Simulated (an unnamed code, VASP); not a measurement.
# Ti2NF2 in two plane-wave programs

Wanted: the spread between two codes on one cell, functional and k mesh. The cell is taken from a series of runs on this material, whose earlier steps may have relaxed, scaled, displaced or heated it; both programs get it as it stands.

Program: the unnamed code. Level of theory: plane waves, with VASP 6.6.1 beside it; PBE. Results are calculated unless marked as measured.

### 1. The starting structure

The cell holds 5 atoms: 1 N, 2 Ti and 2 F. Its edges and angles: a = 3.060 Å, b = 3.060 Å, c = 33.200 Å, α = 90.0°, β = 90.0°, γ = 120.0°. Vacuum lies along c.

Structure file:

```
N Ti F
1.0
     3.06026    0.00000    0.00000
    -1.53013    2.65026    0.00000
     0.00000    0.00000   33.20000
N Ti F
1 2 2
Direct
  0.00000 0.00000 0.30120
  0.33333 0.66667 0.33332
  0.66667 0.33333 0.26909
  0.66667 0.33333 0.37091
  0.33333 0.66667 0.23150
```

### 2. The unnamed code: zone-centre phonons, PBE

The unnamed code runs on its PAW soft_1 files.

Second derivatives magnify differences that forces hide, and they need a tight electronic threshold.

Contents of input.yaml:

```yaml
crystal:
  lattice:
    - [3.060259355, 0.0, 0.0]
    - [-1.5301296775, 2.6502623436, 0.0]
    - [0.0, 0.0, 33.2]
  atoms:
    - { symbol: "N", position: [0.0, 0.0, 0.3012048193] }
    - { symbol: Ti, position: [0.3333333333, 0.6666666667, 0.3333194062] }
    - { symbol: Ti, position: [0.6666666667, 0.3333333333, 0.2690902323] }
    - { symbol: F, position: [0.6666666667, 0.3333333333, 0.3709108709] }
    - { symbol: F, position: [0.3333333333, 0.6666666667, 0.2314987677] }
  periodic: [true, true, false]
kpoints:
  mp_grid: { grid: [18, 18, 1] }
hamiltonian:
  xc: pbe
  pseudopotentials: { kind: paw, paw: { folder: soft_1 } }
scf:
  occupations: { method: methfessel_paxton, width: 0.2 }
output:
  eigenvalues: true
phonons:
  method: dfpt
```

Launch:

```bash
dft run input.yaml --threads 4 --pin off --max-ram 16384MiB --backend cpu --events-out ev --progress --plain --runs-dir out
```

Numbers of over 12 decimals in the logs are rounded to 6 here.

The program printed:

```text
Warning: crystal.symmetry: narrowed to the stabiliser of the run's FFT grids — unitary ops 12 → 6. A phonons.method: dfpt run fills in the rows of the dynamical matrix that it does not solve by its symmetry operations, which is exact only for operations that map its FFT grids onto themselves: filled in by any other, the frequencies could depend on the order in which like atoms are typed, or, by more than the grids' own error, on where the crystal sits among the grids' points. Excluded: 6 operations. The run can therefore solve more perturbations, solve them on more k-points, or both, and cost more. [rest of the remark cut]
Engine: dft, aarch64-unknown-linux-gnu
Pseudopotentials: kind: paw
Pseudopotential: N, paw, valence charge 5, recommended cutoff 420 eV (normal), soft_1/N.paw
Pseudopotential: Ti, paw, valence charge 12, recommended cutoff 420 eV (normal), soft_1/Ti.paw
Pseudopotential: F, paw, valence charge 7, recommended cutoff 420 eV (normal), soft_1/F.paw
Functional definition: PBE
  parameter kappa = 0.804
  parameter beta = 0.066725
  exchange = pbe_x(kappa = kappa, mu = beta*pi^2/3)
  correlation = pbe_c(beta = beta)
Crystal: 5 atoms, lattice volume = 269.268 Å³
Basis set: ecut = 420 eV, 5235 PW (Γ), exchange–correlation on 48×48×450 points (8 copies of the dense FFT grid, shifted against one another)
Bands: 27, of which v1, the nominal top of the filled ones, is band 22 counted from 1 (21 counted from 0)
Symmetry: 12 space group operations
k-points: 91 of 324 (irreducible under 2 space group operations, time reversal used)
Non-local potential: N, projectors of the file, l = 0: 2, l = 1: 2, l = 2: 1
Non-local potential: Ti, projectors of the file, l = 0: 3, l = 1: 2, l = 2: 3, l = 3: 1
Non-local potential: F, projectors of the file, l = 0: 2, l = 1: 2, l = 2: 1
PAW form: soft (Blöchl's): semilocal exchange-correlation on the pseudo side does not see the compensation charge
PAW one-centre angular grid: N, 110 points (default); XC on 64 Gauss nodes
PAW one-centre angular grid: Ti, 590 points (default); XC on 64 Gauss nodes
PAW one-centre angular grid: F, 110 points (default); XC on 64 Gauss nodes
Initial density: superposition of atomic densities (neutral atoms: chi_scale 0, normalization atom)
Initial wavefunctions: pseudopotential atomic-orbital guess
Functional: x = pbe(κ = 0.804, μ = 0.219515), c = pbe(β = 0.066725)
SCF iter   1: F=—  HF=-7011.189530 eV  |F-HF|=—  |Δ(HF+E_count)|=         —  Δρ=6.71e-2  dr2=1.64e1  ethr=3.10e-3  ⟨swp⟩=11.1  Hψ=16992  notcnv=0
preconditioner: auto → LDOS  [metal: Δε(μ)=0.012 eV  Ē_g=9.745 eV  σ=0.200 eV  W_gap=0.05  n_scr=20 (ndim 8)  ℏωp=10.9 eV  f_vac=0.771  D(μ)=1.35/eV (n_scr^D=10)  β→1.0]
SCF iter   2: F=—  HF=-7012.126882 eV  |F-HF|=—  |Δ(HF+E_count)|=   9.37e-1  S|Δr|=    0.00e0  Δρ=9.45e-2  dr2=2.57e1  ethr=3.10e-3  ⟨swp⟩=8.1  Hψ=23973  notcnv=0
automatic band count: the SCF goes on with 32 bands, as 27 were too few: they end inside the smearing window of the response
SCF iter   3: F=—  HF=-7006.984892 eV  |F-HF|=—  |Δ(HF+E_count)|=    5.14e0  S|Δr|=    0.00e0  Δρ=1.54e-2  dr2=3.36e-1  ethr=3.10e-3  ⟨swp⟩=5.3  Hψ=9400  notcnv=0  defer=226
SCF iter   4: F=—  HF=-7006.957009 eV  |F-HF|=—  |Δ(HF+E_count)|=   2.79e-2  S|Δr|=    0.00e0  Δρ=6.00e-3  dr2=1.01e-1  ethr=7.82e-4  ⟨swp⟩=3.3  Hψ=6630  notcnv=0  defer=234
SCF iter   5: F=—  HF=-7006.931875 eV  |F-HF|=—  |Δ(HF+E_count)|=   2.51e-2  S|Δr|=    0.00e0  Δρ=1.81e-3  dr2=1.27e-2  ethr=2.36e-4  ⟨swp⟩=3.2  Hψ=5598  notcnv=0  defer=234
SCF iter   6: F=—  HF=-7006.928736 eV  |F-HF|=—  |Δ(HF+E_count)|=   3.14e-3  S|Δr|=    0.00e0  Δρ=3.79e-4  dr2=3.99e-4  ethr=2.95e-5  ⟨swp⟩=3.5  Hψ=5314  notcnv=0  defer=234
SCF iter   7: F=—  HF=-7006.928740 eV  |F-HF|=—  |Δ(HF+E_count)|=   3.59e-6  S|Δr|=    0.00e0  Δρ=9.39e-5  dr2=1.17e-5  ethr=9.29e-7  ⟨swp⟩=3.3  Hψ=5715  notcnv=0  defer=234
SCF iter   8: F=—  HF=-7006.928748 eV  |F-HF|=—  |Δ(HF+E_count)|=   7.82e-6  S|Δr|=    0.00e0  Δρ=4.60e-5  dr2=7.20e-6  ethr=2.73e-8  ⟨swp⟩=3.9  Hψ=6552  notcnv=0  defer=234
SCF iter   9: F=—  HF=-7006.928748 eV  |F-HF|=—  |Δ(HF+E_count)|=   2.19e-7  S|Δr|=    0.00e0  Δρ=1.32e-5  dr2=5.44e-7  ethr=1.68e-8  ⟨swp⟩=2.4  Hψ=3739  notcnv=0  defer=234
SCF iter  10: F=—  HF=-7006.928738 eV  |F-HF|=—  |Δ(HF+E_count)|=   9.49e-6  S|Δr|=    0.00e0  Δρ=3.51e-6  dr2=1.42e-8  ethr=1.27e-9  ⟨swp⟩=3.1  Hψ=5532  notcnv=0  defer=234
SCF iter  11: F=—  HF=-7006.928738 eV  |F-HF|=—  |Δ(HF+E_count)|=   3.47e-8  S|Δr|=    0.00e0  Δρ=9.98e-7  dr2=1.74e-9  ethr=3.30e-11  ⟨swp⟩=3.8  Hψ=6531  notcnv=0  defer=234
SCF iter  12: F=—  HF=-7006.928738 eV  |F-HF|=—  |Δ(HF+E_count)|=   7.47e-9  S|Δr|=    0.00e0  Δρ=2.23e-7  dr2=9.86e-11  ethr=4.05e-12  ⟨swp⟩=3.0  Hψ=5561  notcnv=0  defer=234
SCF iter  13: F=-7006.928738 eV  HF=-7006.928738 eV  |F-HF|=1.55e-11  |Δ(HF+E_count)|=  3.30e-10  S|Δr|=    0.00e0  Δρ=3.14e-8  dr2=1.12e-12  ethr=1.00e-12  ⟨swp⟩=33.0  Hψ=30775  notcnv=0
SCF 1 converged in 13 iterations: F = -7006.928738 eV  dr2 = 1.12e-12
  greatest PAW one-centre occupation: 0.999 electrons in one spin orbital (limit 2), on the Ti atom at site 2 (counted from 0), in its partial waves of l = 0
DFPT response loops at Γ: preconditioner auto → none (partly filled bands, converged f_vac=0.785); β = 0.50; Broyden in place of MSR1
SCF converged after 13 iterations
Stability not checked: this state was not tested for a lower state beside it, because cold or Methfessel-Paxton smearing, or corrected tetrahedra, fill the levels in a way that the test cannot read (fill_not_monotonic; see scf.lower_state_search)
Free energy (F): -7006.928738 eV
Harris-Foulkes:  -7006.928738 eV  (|F-HF|=1.55e-11)
Internal energy: -7006.927747 eV  (E = F + TS)
E sigma→0 (E₀):  -7006.928491 eV
Entropy (-TS):   -0.000992 eV (-0.198 meV/atom)
Fermi energy:    -4.460136 eV
--- Per-component energies (eV) ---
  E_band       = -1090.524527
  E_kinetic    = 1088.815424
  E_local      = -136119.386359  (includes V_loc(G=0)·N_el)
  E_nonlocal   = 330.951355
  E_hartree    = 67343.726162
  E_xc         = -447.767899
  E_vxc        = -566.616467  (∫ρ·V_xc dr)
  E_paw        = -2621.559601  (= ΣΔE_a)
  E_vpaw       = -511.743006  (= ΣTr[D̂ρ^β])
  E_aug_tail   = 0.002161  (compensation charges beyond the density's cutoff)
  E_ewald      = 63418.291010
  E_smearing   = -0.000992  (= −TS)
  E_closure    = -0.000000  (closes the sum)
  Σ components = -7006.928738   (vs F -7006.928738, Δ=0.00e0)
--- Band table (eV; the first three rows and the last of 91) ---
  k-point 0: bands = [... 18 lower, -9.3329, -9.3329, -5.1296, -5.1296, -4.3434, -3.1304, -3.1304, -3.1255, ... 6 higher]
  k-point 1: bands = [... 18 lower, -9.4241, -9.3602, -5.1840, -5.0774, -4.3460, -3.2164, -3.1323, -3.0605, ... 6 higher]
  k-point 2: bands = [... 18 lower, -9.5704, -9.4325, -5.3426, -4.9280, -4.3352, -3.3040, -3.1130, -3.0844, ... 6 higher]
  k-point 90: bands = [... 18 lower, -10.2862, -9.7800, -5.3898, -4.8018, -3.2720, -2.9586, -2.7942, -2.4624, ... 6 higher]
  ° read free of the cell's end (the report's vacuum.weakly_bound_levels)
--- Phonons (Γ-DFPT): 10 representative perturbations + reference, on 91 of 324 k-points (Σ response iterations 54) ---
  ASR residual: 4.058e-5 → 0.000e0 eV/Å²; symmetrization residual: 5.509e-6 eV/Å²
  The last average, over the group as it would stand without the narrowing to the FFT grids, took up to 1.199e-6 eV/Å² of the zone centre's force constants
  ASR residual per site (eV/Å²): 4.06e-5 6.05e-6 8.72e-6 2.41e-6 1.81e-6
  Γ frequencies (cm⁻¹): 0.00 0.00 0.00 192.35 192.35 262.18 266.51 266.51 284.38 284.38 451.86 499.33 576.68 658.53 658.53
  non-analytic LO–TO correction: not included (Born effective charges unavailable; polar crystals: no LO–TO splitting at Γ)
```

The job ended after 4.6 min (4 threads of Arm Neoverse V1, shared host; peak memory 2.5 GiB).

In the SCF lines HF is the Harris–Foulkes energy and dr2 the Hartree energy of the density residual, in eV; the loop may stop once dr2 is under the threshold and the program's other checks hold. Hψ counts applications of the Hamiltonian.

(Continued in part 2 of 3.)

[Lines on the potential files, build, host, timing and source positions are cut from VASP's logs without a mark.]

[Logs are printed without paths, hosts, clocks, repeated set-up lines and the standing remarks that a program may print on its own settings, such as how far it seeks lower states.]

[Hosts, paths, dates, database ids (printed as entryN), source tags and the programs' standing remarks are cut or masked in the printed files.]

[VASP runs that did not converge can be left out without a line of their own.]
